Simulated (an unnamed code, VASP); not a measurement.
# B2O in two plane-wave programs, part 2 of 2

Aim: how closely do two programs agree when they are given the same cell, functional and k mesh? The cell is generated by rule, not measured, and may not be a known phase. The cell is taken from a series of runs on this material, whose earlier steps may have relaxed, scaled, displaced or heated it; both programs get it as it stands.

VASP 6.6.1 and the unnamed code.

So far. Step 3 (unnamed code: single point, PBEsol, pair 1): The run ends at a pressure of -0.79 GPa, with forces up to 1.7 eV/Å. Step 5 (VASP: single point, PBEsol, pair 2): The run ends at a pressure of -2.92 GPa, with forces up to 3.3 eV/Å.

The structure was built from a prototype and need not be the compound's stable phase.

### 6. The unnamed code: single point, PBEsol, pair 2

Level of this step: the unnamed code beside VASP: Kohn-Sham DFT, plane waves, PBEsol (unnamed code).

The same cell, functional, mesh and smearing now go to the unnamed code, which takes its cutoff from its data sets.

The cell is taken from a series of runs on this material, whose earlier steps may have relaxed, scaled, displaced or heated it; both programs get it as it stands.

The input, input.yaml:

```yaml
crystal:
  lattice:
    - [0.0, 2.4148993545, 2.4148993545]
    - [-2.4148993545, 2.4148993545, 0.0]
    - [-2.4148993545, -2.4148993545, 4.829798709]
  atoms:
    - { symbol: B, position: [0.7470242565, 0.6264878717, 0.8794636152] }
    - { symbol: B, position: [0.7529757435, 0.1235121283, 0.3705363848] }
    - { symbol: B, position: [0.2529757435, 0.8735121283, 0.6205363848] }
    - { symbol: B, position: [0.2470242565, 0.3764878717, 0.1294636152] }
    - { symbol: O, position: [-0.0095631359, 0.504781568, 0.5143447039] }
    - { symbol: O, position: [0.0095631359, -0.004781568, -0.0143447039] }
kpoints:
  mp_grid: { grid: [12, 12, 12] }
hamiltonian:
  xc: pbesol
scf:
  occupations: { method: methfessel_paxton, width: 0.15 }
output:
  forces: true
  stress: true
  eigenvalues: true
```

Run with:

```
$ dft run input.yaml --threads 4 --pin off --max-ram 7168MiB --backend cpu --events-out ev --progress --plain --runs-dir out
```

Numbers of over 12 decimals in the logs are rounded to 6 here.

The program printed:

```text
[...]
Crystal: 6 atoms, lattice volume = 56.332 Å³
Basis set: ecut = 420 eV, 1105 PW (Γ), exchange–correlation on 48×48×80 points (8 copies of the dense FFT grid, shifted against one another)
Bands: 18, of which v1, the nominal top of the filled ones, is band 12 counted from 1 (11 counted from 0)
Symmetry: 12 space group operations
[...]
k-points: 189 of 1728
[...]
k-point 0: bands = [... 8 lower, 2.0601, 2.8779, 7.1053, 7.3317, 7.3317, 8.5038, 8.5038, 8.6218, ... 2 higher]
  k-point 1: bands = [... 8 lower, 2.0441, 2.8938, 7.0290, 7.3634, 7.3634, 8.5001, 8.5001, 8.5629, ... 2 higher]
  k-point 2: bands = [... 8 lower, 2.0456, 2.9387, 6.8464, 7.4542, 7.4542, 8.4059, 8.4855, 8.4855, ... 2 higher]
  k-point 188: bands = [... 8 lower, 5.0371, 5.1145, 7.2705, 7.7169, 7.8343, 8.2549, 8.8966, 9.0088, ... 2 higher]
[key lines of the parts left out:]
SCF converged after 7 iterations
Free energy (F): -1713.976901 eV
Fermi energy:    7.629712 eV
P = ⅓ Tr σ = -2.7233 GPa (-27.233 kbar)
```

It took 1.7 s on 4 threads of Arm Neoverse V2, shared host.

The run ends at a pressure of -2.72 GPa, with forces up to 3.3 eV/Å.

### 7. Side by side

Both answers:

```
      quantity  unnamed  VASP  difference
pressure (GPa)   -2.72  -2.92       +0.19
```

Forces (eV/Å; atoms numbered as in POSCAR):

```
atom        unnamed x, y, z           VASP x, y, z
  B1  -0.347, -0.347, 0.347  -0.349, -0.349, 0.349
  B2   0.356, 0.356, -0.356   0.356, 0.356, -0.356
  B3   0.347, 0.347, -0.347   0.349, 0.349, -0.349
  B4  -0.356, -0.356, 0.356  -0.356, -0.356, 0.356
  O5  -1.909, -1.909, 1.909  -1.906, -1.906, 1.906
  O6   1.909, 1.909, -1.909   1.906, 1.906, -1.906
```

The forces differ by 2.2 meV/Å r.m.s., which is 0.2 % of the r.m.s. force of 1.137 eV/Å (both taken over all components).

### 8. The unnamed code: single point, PBEsol, pair 3

A single point takes one fixed geometry, so differences don't come from the geometry; what else differs is listed under the comparison.

The cell is taken from a series of runs on this material, whose earlier steps may have relaxed, scaled, displaced or heated it; both programs get it as it stands.

input.yaml, the sections that differ from step 6:

```yaml
crystal:
  lattice:
    - [0.0, 2.4148993545, 2.4148993545]
    - [-2.4148993545, 2.4148993545, 0.0]
    - [-2.4148993545, -2.4148993545, 4.829798709]
  atoms:
    - { symbol: B, position: [0.7447924489, 0.6276037755, 0.8828113266] }
    - { symbol: B, position: [0.7552075511, 0.1223962245, 0.3671886734] }
    - { symbol: B, position: [0.2552075511, 0.8723962245, 0.6171886734] }
    - { symbol: B, position: [0.2447924489, 0.3776037755, 0.1328113266] }
    - { symbol: O, position: [-0.0167354879, 0.5083677439, 0.5251032318] }
    - { symbol: O, position: [0.0167354879, -0.0083677439, -0.0251032318] }
# kpoints, hamiltonian, scf, output: as in step 6
```

The program printed:

```text
[...]
Crystal: 6 atoms, lattice volume = 56.332 Å³
Basis set: ecut = 420 eV, 1105 PW (Γ), exchange–correlation on 48×48×80 points (8 copies of the dense FFT grid, shifted against one another)
Bands: 18, of which v1, the nominal top of the filled ones, is band 12 counted from 1 (11 counted from 0)
Symmetry: 12 space group operations
[...]
k-points: 189 of 1728
[...]
k-point 0: bands = [... 8 lower, 2.0257, 3.1945, 6.8161, 7.3711, 7.3711, 8.4747, 8.4747, 9.0230, ... 2 higher]
  k-point 1: bands = [... 8 lower, 2.0116, 3.2087, 6.7257, 7.4009, 7.4009, 8.4738, 8.4738, 8.9632, ... 2 higher]
  k-point 2: bands = [... 8 lower, 1.9714, 3.2477, 6.5039, 7.4859, 7.4859, 8.4679, 8.4679, 8.8167, ... 2 higher]
  k-point 188: bands = [... 8 lower, 4.9119, 5.0381, 6.9635, 7.8296, 7.8825, 8.4543, 8.9168, 9.0190, ... 2 higher]
[key lines of the parts left out:]
SCF converged after 7 iterations
Free energy (F): -1714.547107 eV
Fermi energy:    7.574794 eV
P = ⅓ Tr σ = -6.6127 GPa (-66.127 kbar)
```

Wall time 1.8 s (4 threads of Arm Neoverse V2, shared host).

The run ends at a pressure of -6.61 GPa, with forces up to 5.1 eV/Å.

### 9. VASP: single point, PBEsol, pair 3

The same cell, functional, mesh and smearing now go to VASP, with its own data sets.

The input, INCAR:

```
SYSTEM = B2O
PREC = Accurate
ENCUT = 600
EDIFF = 1E-06
NELM = 120
ISMEAR = 1
SIGMA = 0.15
LREAL = .FALSE.
ALGO = Normal
GGA = PS
NBANDS = 18
LORBIT = 11
LWAVE = .FALSE.
LCHARG = .FALSE.
ISIF = 2
LASPH = .TRUE.
GGA_COMPAT = .FALSE.
KPAR = 2
```

The input, POSCAR:

```
B2O
1.0
    0.0000000000      2.4148993545      2.4148993545
   -2.4148993545      2.4148993545      0.0000000000
   -2.4148993545     -2.4148993545      4.8297987090
B O
4 2
Direct
    0.7447924488      0.6276037755      0.8828113267
    0.7552075510      0.1223962245      0.3671886735
    0.2552075510      0.8723962245      0.6171886735
    0.2447924488      0.3776037755      0.1328113267
    0.9832645120      0.5083677439      0.5251032319
    0.0167354878      0.9916322561      0.9748967683
```

The input, KPOINTS:

```
Automatic mesh
0
Gamma
12 12 12
0 0 0
```

The projector-augmented-wave data sets are B and O (PBE family, release 64).

Run with:

```
$ mpirun -np 2 vasp_std
```

The program printed:

```text
[... set-up lines as in an earlier step ...]
 entering main loop
       N       E                     dE             d eps       ncg     rms          rms(c)
DAV:   1     0.775151470962E+02    0.77515E+02   -0.12482E+04  6804   0.135E+03
DAV:   2    -0.192189699806E+02   -0.96734E+02   -0.93595E+02  8104   0.232E+02
DAV:   3    -0.265816284109E+02   -0.73627E+01   -0.71167E+01  9866   0.544E+01
DAV:   4    -0.266986228414E+02   -0.11699E+00   -0.11643E+00  8416   0.657E+00
[...]
DAV:  11    -0.259474375839E+02    0.52940E-04   -0.20782E-04  8992   0.895E-02    0.200E-02
DAV:  12    -0.259474359036E+02    0.16803E-05   -0.39545E-05  7552   0.437E-02    0.448E-03
DAV:  13    -0.259474363539E+02   -0.45027E-06   -0.20507E-06  6206   0.948E-03
   1 F= -.25947436E+02 E0= -.25948296E+02  d E =0.257768E-02
```

Hardware: 2 MPI ranks of AMD EPYC 9R45 (Zen 5), shared host.

Parts of OUTCAR (step 9):

```text
  Total       -2.3866153     -2.3866153     -2.3866153     -0.3054426      0.3054426      0.3054426
  in kB      -67.8790731    -67.8790731    -67.8790731     -8.6872659      8.6872659      8.6872659
  external PRESSURE =     -67.8790731 kB  Pullay stress =       0.0000000 kB

 POSITION                                       TOTAL-FORCE (eV/Angst)
 -----------------------------------------------------------------------------------
     -3.64750      1.18230      6.06240        -0.452036     -0.452036      0.452036
     -1.18230      1.23260      3.59720         0.503235      0.503235     -0.503235
     -3.59720      1.23260      3.59720         0.452036      0.452036     -0.452036
     -1.23260      1.18230      1.23260        -0.503235     -0.503235      0.503235
     -2.49573      2.33407      4.91063        -2.939772     -2.939772      2.939772
     -4.74897      0.08083      4.74897         2.939772      2.939772     -2.939772
 -----------------------------------------------------------------------------------
    total drift:                               -0.000000      0.000000      0.000000

  FREE ENERGIE OF THE ION-ELECTRON SYSTEM (eV)
  ---------------------------------------------------
  free  energy   TOTEN  =       -25.9474363539 eV

  energy  without entropy=      -25.9500140304  energy(sigma->0) =      -25.94829558

[... 2 parts as in an earlier step ...]

[... 1 further part left out ...]
[key lines of the parts left out:]
E-fermi :   5.1292
```

The run ends at a pressure of -6.79 GPa, with forces up to 5.1 eV/Å.

### 10. Comparison

Both answers:

```
      quantity  unnamed  VASP  difference
pressure (GPa)   -6.61  -6.79       +0.18
```

Forces (eV/Å; atoms numbered as in POSCAR):

```
atom        unnamed x, y, z           VASP x, y, z
  B1  -0.449, -0.449, 0.449  -0.452, -0.452, 0.452
  B2   0.504, 0.504, -0.504   0.503, 0.503, -0.503
  B3   0.449, 0.449, -0.449   0.452, 0.452, -0.452
  B4  -0.504, -0.504, 0.504  -0.503, -0.503, 0.503
  O5  -2.947, -2.947, 2.947  -2.940, -2.940, 2.940
  O6   2.947, 2.947, -2.947   2.940, 2.940, -2.940
```

The forces differ by 4.8 meV/Å r.m.s., which is 0.3 % of the r.m.s. force of 1.742 eV/Å (both taken over all components).

### 11. Outcome

* r.m.s. force difference (single point, PBEsol, pair 1): 0.18 % of the r.m.s. force
* r.m.s. force difference (single point, PBEsol, pair 2): 0.19 % of the r.m.s. force
* r.m.s. force difference (single point, PBEsol, pair 3): 0.28 % of the r.m.s. force

What this shows: The r.m.s. force difference is 0.28 % of the r.m.s. force (single point, PBEsol, pair 3), within the 3 % picked in this series as the mark of a large difference. 5 further pairs of this series are not shown here. How closely two codes agree says nothing of how well the functional describes the real material.

[Lines on the potential files, build, host, timing and source positions are cut from VASP's logs without a mark.]

[Logs are printed without paths, hosts, clocks, repeated set-up lines and the standing remarks that a program may print on its own settings, such as how far it seeks lower states.]

[Hosts, paths, dates, database ids (printed as entryN), source tags and the programs' standing remarks are cut or masked in the printed files.]

[VASP runs that did not converge can be left out without a line of their own.]
